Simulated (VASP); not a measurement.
# LuSb (Pm-3m) in VASP: a series of runs, part 2 of 3

VASP 6.6.1.

### 4 Single point, PBEsol

This run uses another cell than the first one, of 24.83 Å³/atom, 1.013 times its volume.

The input, INCAR:

```
PREC = Accurate
ENCUT = 520
EDIFF = 1E-6
ISMEAR = 0
SIGMA = 0.05
LREAL = False
LASPH = True
NELM = 100
ALGO = Normal
ISIF = 2
LWAVE = False
LCHARG = False
GGA = PS
NBANDS = 22
```

The input, KPOINTS:

```
regular mesh
0
Gamma
  8 8 8
```

The input, POSCAR:

```
LuSb
1.0
    3.6756929560      0.0000000000      0.0000000000
    0.0000000000      3.6756929560      0.0000000000
    0.0000000000      0.0000000000      3.6756929560
Lu Sb
1 1
Direct
    0.0000000000      0.0000000000      0.0000000000
    0.5000000000      0.5000000000      0.5000000000
```

Potentials or basis: VASP PAW PBE potentials, release 64 (Lu, Sb).

On the command line:

```console
cat potpaw_PBE.64/Lu/POTCAR potpaw_PBE.64/Sb/POTCAR > POTCAR
mpirun -np 1 vasp_std > vasp.out
```

OUTCAR:

```text
PREC = Accurate
   ENCUT = 520
   EDIFF = 1E-6
   ISMEAR = 0
   LREAL = False
   LASPH = True
   NELM = 100
   ISIF = 2
   GGA = PS

 ion  position               nearest neighbor table
   1  0.000  0.000  0.000-   2 3.18   2 3.18   2 3.18   2 3.18   2 3.18   2 3.18   2 3.18   2 3.18

   2  0.500  0.500  0.500-   1 3.18   1 3.18   1 3.18   1 3.18   1 3.18   1 3.18   1 3.18   1 3.18

  LATTYP: Found a simple cubic cell.
 ALAT       =     3.6756929560

  Lattice vectors:

 A1 = (   3.6756929560,   0.0000000000,   0.0000000000)
 A2 = (   0.0000000000,   3.6756929560,   0.0000000000)
 A3 = (   0.0000000000,   0.0000000000,   3.6756929560)

Analysis of symmetry for initial positions (statically):
=====================================================================
 Subroutine PRICEL returns:
 Original cell was already a primitive cell.

 Routine SETGRP: Setting up the symmetry group for a
 simple cubic supercell.

 Subroutine GETGRP returns: Found 48 space group operations
 (whereof 48 operations were pure point group operations)
 out of a pool of 48 trial point group operations.

The static configuration has the point symmetry O_h .

Analysis of symmetry for dynamics (positions and initial velocities):
=====================================================================
 Subroutine PRICEL returns:
 Original cell was already a primitive cell.

 Routine SETGRP: Setting up the symmetry group for a
 simple cubic supercell.

 Subroutine GETGRP returns: Found 48 space group operations
 (whereof 48 operations were pure point group operations)
 out of a pool of 48 trial point group operations.

The dynamic configuration has the point symmetry O_h .

 Subroutine INISYM returns: Found 48 space group operations
 (whereof 48 operations are pure point group operations),
 and found     1 'primitive' translations

----------------------------------------------------------------------------------------

                                     Primitive cell

  volume of cell :      49.6613

  direct lattice vectors                    reciprocal lattice vectors
     3.675692956  0.000000000  0.000000000     0.272057545  0.000000000  0.000000000
     0.000000000  3.675692956  0.000000000     0.000000000  0.272057545  0.000000000
     0.000000000  0.000000000  3.675692956     0.000000000  0.000000000  0.272057545

  length of vectors
     3.675692956  3.675692956  3.675692956     0.272057545  0.272057545  0.272057545

  position of ions in fractional coordinates (direct lattice)
     0.000000000  0.000000000  0.000000000
     0.500000000  0.500000000  0.500000000

  ion indices of the primitive-cell ions
   primitive index   ion index
                 1           1
                 2           2

----------------------------------------------------------------------------------------

 KPOINTS: regular mesh

Automatic generation of k-mesh.
 Grid dimensions read from file:
 generate k-points for:    8    8    8

 Generating k-lattice:

  Cartesian coordinates                     Fractional coordinates (reciprocal lattice)
     0.034007193  0.000000000  0.000000000     0.125000000  0.000000000  0.000000000
     0.000000000  0.034007193  0.000000000     0.000000000  0.125000000  0.000000000
     0.000000000  0.000000000  0.034007193     0.000000000  0.000000000  0.125000000

  Length of vectors
     0.034007193  0.034007193  0.034007193

  Shift w.r.t. Gamma in fractional coordinates (k-lattice)
     0.000000000  0.000000000  0.000000000

 Subroutine IBZKPT returns following result:
 ===========================================

 Found     35 irreducible k-points:

 Following reciprocal coordinates:
            Coordinates               Weight
  0.000000  0.000000  0.000000      1.000000
  0.125000  0.000000  0.000000      6.000000
  0.250000  0.000000  0.000000      6.000000
  0.375000  0.000000  0.000000      6.000000
  0.500000  0.000000  0.000000      3.000000
  0.125000  0.125000  0.000000     12.000000
[... 16 lines left out ...]
  0.375000  0.375000  0.125000     24.000000
  0.500000  0.375000  0.125000     24.000000
 [... further k-points ...]
   k-points           NKPTS =     35   k-points in BZ     NKDIM =     35   number of bands    NBANDS=     22
   number of dos      NEDOS =    301   number of ions     NIONS =      2
   total plane-waves  NPLWV =  21952
   dimension x,y,z NGX =    28 NGY =   28 NGZ =   28
   dimension x,y,z NGXF=    56 NGYF=   56 NGZF=   56
   ions per type =               1   1
   NGX,Y,Z   is equivalent  to a cutoff of  12.66, 12.66, 12.66 a.u.
   NGXF,Y,Z  is equivalent  to a cutoff of  25.33, 25.33, 25.33 a.u.
 SYSTEM =  unknown system
   PREC   = accura    normal or accurate (medium, high low for compatibility)
   ISTART =      0    job   : 0-new  1-cont  2-samecut
   ICHARG =      2    charge: 1-file 2-atom 10-const
   ISPIN  =      1    spin polarized calculation?
   LNONCOLLINEAR =      F non collinear calculations
   LSORBIT =      F    spin-orbit coupling
   LASPH  =      T    aspherical Exc in radial PAW
   ENCUT  =  520.0 eV  38.22 Ry    6.18 a.u.   6.83  6.83  6.83*2*pi/ulx,y,z
   NELM   =    100;   NELMIN=  2; NELMDL= -5     # of ELM steps
   EDIFF  = 0.1E-05   stopping-criterion for ELM
   LREAL  =      F    real-space projection
   EDIFFG = 0.1E-04   stopping-criterion for IOM
   NSW    =      0    number of steps for IOM
   IBRION =     -1    ionic relax: 0-MD 1-quasi-New 2-CG
   NFREE  =      0    steps in history (QN), initial steepest desc. (CG)
   ISIF   =      2    stress and relaxation
   ISYM   =      2    0-nonsym 1-usesym 2-fastsym
   POTIM  = 0.5000    time-step for ionic-motion
   TEBEG  =    0.0;   TEEND  =   0.0 temperature during run
   PSTRESS=    0.0 pullay stress
   NELECT =      30.0000    total number of electrons
   NUPDOWN=      -1.0000    fix difference up-down
   EMIN   =  10.00;   EMAX   =-10.00  energy-range for DOS
   EFERMI =   0.00;   METHOD = LEGACY
   ISMEAR =     0;   SIGMA  =   0.05  broadening in eV -4-tet -1-fermi 0-gaus
   EFERMI_NEDOS =   21; number of points for ismear=-14 and -15
   IALGO  =     38    algorithm
   IMIX   =      4    mixing-type and parameters
     AMIX     =   0.40;   BMIX     =  1.00
     AMIX_MAG =   1.60;   BMIX_MAG =  1.00
  volume/ion in A,a.u.               =      24.83       167.57
  Fermi-wavevector in a.u.,A,eV,Ry     =   1.383915  2.615220 26.058153  1.915220
  Thomas-Fermi vector in A             =   2.508468
   LORBIT       =      0    0 simple, 1 ext, 2 COOP (PROOUT), +10 PAW based schemes
   GGA     = PS    functional components
   LHFCALC =     F    Hartree Fock is set to
   AEXX    =    0.0000 exact exchange contribution
   IVDW    =     0    specifies the selected vdW correction
   LEPSILON=     F    determine dielectric tensor
   LRPA    =     F    only Hartree local field effects (RPA)
 non-spin polarized calculation
 Gauss-broadening in eV      SIGMA  =   0.05
  energy-cutoff  :      520.00
  volume of cell :       49.66
 maximum number of plane-waves:      1357
 NGX is ok and might be reduce to    28
   NGX = 13   NGY = 13   NGZ = 13

 number of electron      29.9999983 magnetization

 Free energy of the ion-electron system (eV)
  ---------------------------------------------------
  ext. energy  EPLUGINS =         0.00000000
  ---------------------------------------------------
  free energy    TOTEN  =       -10.88634087 eV

  energy without entropy =      -10.88209355  energy(sigma->0) =      -10.88421721

 E-fermi :   6.2940     XC(G=0): -11.1029

 val. band max:        6.2852697265   @ k =   0.3750   0.2500   0.0000
 cond. band min:       6.3234836590   @ k =   0.5000   0.2500   0.0000
 fundamental gap:      0.0382139324
 Fermi energy:         6.2940346097

 k-point     1 :       0.0000    0.0000    0.0000
  band No.  band energies     occupation
      1     -50.3883      2.00000
      2     -21.0007      2.00000
      3     -21.0007      2.00000
      4     -21.0007      2.00000
      5      -5.1398      2.00000
      6       0.8820      2.00000
[... 14 lines left out ...]
     21       9.9724      0.00000
     22      15.5674      0.00000
[... 552 lines left out ...]
  band No.  band energies     occupation
      1     -50.3798      2.00000
      2     -21.1363      2.00000
      3     -21.1109      2.00000
      4     -20.9951      2.00000
      5      -2.7293      2.00000
      6       0.8572      2.00000
[... 14 lines left out ...]
     21      11.6831      0.00000
     22      14.2005      0.00000

 [... further k-points ...]

------------------------ aborting loop because EDIFF is reached ----------------------------------------

  FORCE on cell =-STRESS in cart. coord.  units (eV):
  Direction    XX          YY          ZZ          XY          YZ          ZX
  --------------------------------------------------------------------------------------
  -------------------------------------------------------------------------------------
  Total        0.0868474      0.0868474      0.0868474     -0.0000000     -0.0000000      0.0000000
  in kB        2.8018812      2.8018812      2.8018812     -0.0000000     -0.0000000      0.0000000
  external PRESSURE =       2.8018812 kB  Pullay stress =       0.0000000 kB

 VOLUME and BASIS-vectors are now :
 -----------------------------------------------------------------------------
  energy-cutoff  :      520.00
  volume of cell :       49.66
      direct lattice vectors                 reciprocal lattice vectors
     3.675692956  0.000000000  0.000000000     0.272057545  0.000000000  0.000000000
     0.000000000  3.675692956  0.000000000     0.000000000  0.272057545  0.000000000
     0.000000000  0.000000000  3.675692956     0.000000000  0.000000000  0.272057545

 POSITION                                       TOTAL-FORCE (eV/Angst)
 -----------------------------------------------------------------------------------
      0.00000      0.00000      0.00000         0.000000      0.000000      0.000000
      1.83785      1.83785      1.83785         0.000000      0.000000      0.000000
 -----------------------------------------------------------------------------------
    total drift:                               -0.000000     -0.000000     -0.000000

  FREE ENERGIE OF THE ION-ELECTRON SYSTEM (eV)
  ---------------------------------------------------
  free  energy   TOTEN  =       -10.8863408724 eV

  energy  without entropy=      -10.8820935450  energy(sigma->0) =      -10.88421721
```

OSZICAR:

```text
N       E                     dE             d eps       ncg     rms          rms(c)
DAV:   1     0.130205638211E+03    0.13021E+03   -0.11777E+04  2028   0.415E+03
DAV:   2    -0.271326681286E-03   -0.13021E+03   -0.12511E+03  1810   0.465E+02
DAV:   3    -0.106529880914E+02   -0.10653E+02   -0.10481E+02  1782   0.810E+01
DAV:   4    -0.111007119041E+02   -0.44772E+00   -0.44486E+00  2224   0.150E+01
DAV:   5    -0.111106010712E+02   -0.98892E-02   -0.98859E-02  1824   0.214E+00    0.561E+00
DAV:   6    -0.109123557625E+02    0.19825E+00   -0.40804E-01  2260   0.211E+01    0.294E+00
DAV:   7    -0.108902352625E+02    0.22120E-01   -0.12736E-01  2098   0.251E+00    0.871E-01
DAV:   8    -0.108864902517E+02    0.37450E-02   -0.16317E-02  2268   0.180E+00    0.157E-01
DAV:   9    -0.108862944586E+02    0.19579E-03   -0.14077E-03  2396   0.759E-01    0.851E-02
DAV:  10    -0.108863486129E+02   -0.54154E-04   -0.30583E-04  2204   0.183E-01    0.239E-02
DAV:  11    -0.108863422551E+02    0.63578E-05   -0.18759E-05  2102   0.313E-02    0.921E-03
DAV:  12    -0.108863414282E+02    0.82695E-06   -0.10505E-05  2058   0.403E-02    0.534E-03
DAV:  13    -0.108863408724E+02    0.55576E-06   -0.21069E-06  1920   0.175E-02
   1 F= -.10886341E+02 E0= -.10884217E+02  d E =-.424733E-02
```

Wall time 36 s (1 thread of Intel Xeon Platinum 8259CL at 2.50GHz (Skylake/Cascade Lake), shared host); peak memory 0.19 GiB.

Results:

- Free energy: -10.8863 eV
- Pressure: 0.3 GPa
- Band gap on the k mesh: zero (band 15 reaches 6.65 eV, above the bottom of band 16 at 6.03 eV)

Caveat: the PAW data sets were made with another functional, which shifts forces and pressure a little; spin-orbit coupling is left out, which moves the levels of the heavy elements.

### 5 Single point, PBEsol (volume scaled by 1.020)

The input, INCAR:

```
SYSTEM = LuSb
PREC = Accurate ; ENCUT = 520
EDIFF = 1E-7 ; ISMEAR = 0
SIGMA = 0.05 ; LREAL = .FALSE.
LASPH = .TRUE. ; NELM = 100
ALGO = Normal ; ISIF = 2
LWAVE = .FALSE. ; LCHARG = .FALSE.
GGA = PS ; NBANDS = 22
```

The input, KPOINTS:

```
Automatic mesh
0
G
  8 8 8
  0 0 0
```

The input, POSCAR:

```
LuSb
1.0
    3.7000360029      0.0000000000      0.0000000000
    0.0000000000      3.7000360029      0.0000000000
    0.0000000000      0.0000000000      3.7000360029
Lu Sb
1 1
Direct
    0.0000000000      0.0000000000      0.0000000000
    0.5000000000      0.5000000000      0.5000000000
```

On the command line:

```console
cat potpaw_PBE.64/Lu/POTCAR potpaw_PBE.64/Sb/POTCAR > POTCAR
mpirun -np 1 vasp_std > vasp.out
```

It took 41 s on 1 thread of Intel Xeon Platinum 8259CL at 2.50GHz (Skylake/Cascade Lake), shared host; peak memory 0.19 GiB.

Results (log left out):

* Free energy: -10.8841 eV
* Pressure: -1.1 GPa
* Band gap on the k mesh: zero (band 15 reaches 6.45 eV, above the bottom of band 16 at 5.86 eV)

Levels at points of the mesh, in eV from the Fermi level:
| k point | band 12 | band 13 | band 14 | band 15 | band 16 | band 17 | band 18 | band 19 |
| --- | --- | --- | --- | --- | --- | --- | --- | --- |
| (0.00, 0.00, 0.00) | -5.43 | -0.71 | -0.71 | 0.33 | 0.33 | 0.33 | 2.63 | 3.62 |
| (0.50, 0.00, 0.00) | -5.42 | -5.42 | -0.72 | -0.72 | 0.11 | 3.84 | 4.73 | 5.21 |
| (0.50, 0.50, 0.00) | -5.42 | -3.59 | -3.59 | -1.59 | 1.91 | 1.91 | 2.10 | 3.23 |
| (0.50, 0.50, 0.50) | -5.31 | -4.12 | -4.12 | -4.12 | 2.43 | 2.43 | 2.43 | 4.95 |

Caveat: the cell differs from its parent crystal (volume scaled by 1.020); the PAW data sets were made with another functional, which shifts forces and pressure a little; spin-orbit coupling is left out, which moves the levels of the heavy elements.

(Part 2 of 3 ends here.)
